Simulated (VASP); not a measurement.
Consider the following.

```yaml
crystal:
  lattice:
    - [3.72853, 0.00000, 0.00000]
    - [-1.86427, 3.22900, 0.00000]
    - [0.00000, 0.00000, 5.89413]
  atoms:
    - { symbol: Gd, position: [0.66667, 0.33333, 0.75212] }
    - { symbol: Gd, position: [0.33333, 0.66667, 0.24788] }
    - { symbol: O, position: [0.00000, 0.00000, 0.00000] }
    - { symbol: O, position: [0.66667, 0.33333, 0.35431] }
    - { symbol: O, position: [0.33333, 0.66667, 0.64569] }
```

These are PBEsol GGA, VASP's PBE PAW potentials (set 64) (plane waves; VASP) values and carry that method's errors. Numerical set-up: 400 eV cut-off, 7×7×4 Γ-centred mesh, Fermi-Dirac smearing of 0.010 eV, potentials Gd O.

At this cut-off the stress carries a Pulay error, which pulls relaxed volumes low. The run has a spin-polarised start. The Gd moments ended parallel. Other spin orders were not tried in this run.

Task: Give the stress tensor in GPa (positive for a compressed cell).

Result: 
```
-8.39   0.00   0.00
 0.00  -8.39   0.00
 0.00   0.00  -7.99
```
The pressure is its mean diagonal, -8.26 GPa.

The structure comes from a computed database's Gd2O3 entry (P-3m1); how it stands against other phases isn't given here. The cell was not relaxed at this level.
